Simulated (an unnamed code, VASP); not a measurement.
TePtS: VASP beside the unnamed code

```
Pt S Te
1.0
     3.76418    0.00000    0.00000
    -1.88209    3.25988    0.00000
     0.00000    0.00000   22.82437
Pt S Te
1 1 1
Direct
  0.00000 0.00000 0.51100
  0.33333 0.66667 0.45838
  0.66667 0.33333 0.57502
```

Alike in both runs: task single point; functional PBE; dispersion D3(BJ); k mesh 9 × 9 × 1; occupations gaussian, width 0.05 eV; no spin polarisation.

```csv
,VASP,unnamed code
version,VASP 6.6.1,unnamed code
potentials or method,"VASP PAW PBE potentials, release 64 (Pt, S, Te)","scalar-relativistic, plane waves, PAW"
plane-wave cutoff (eV),520,420
valence electrons in the cell,22,40
```

```csv
,VASP,unnamed code,unnamed code less VASP
gap on the k mesh at the Fermi level (eV),0.87,0.87,-0.005
least direct gap on the mesh (eV),1.30,1.29,-0.002
rms of the force components (eV/Å),0.016,0.001,-0.0145
```

Atom by atom the forces differ by 0.015 eV/Å (rms over components). The two sets of potentials don't hold the same shells in valence.

Caveats: spin-orbit coupling is left out, which moves the levels of the heavy elements.

Cost of the runs:

|  | VASP | unnamed code |
| --- | --- | --- |
| wall time | not given | 14 s |
| run on | 1 core | 1 thread |
| processor | AMD EPYC 7R13 (Zen 3) | Arm Neoverse V1 |
| launch command | `mpirun -np 1 vasp_std > vasp.out` | `dft run input.yaml --threads 1 --pin off --max-ram 3072MiB --backend cpu --events-out ev --progress --plain --runs-dir out` |

Each run was timed once on a host shared with other jobs, which can slow it. A time includes anything else that the run computed. The unnamed code was a development build. These times show the scale of the cost.
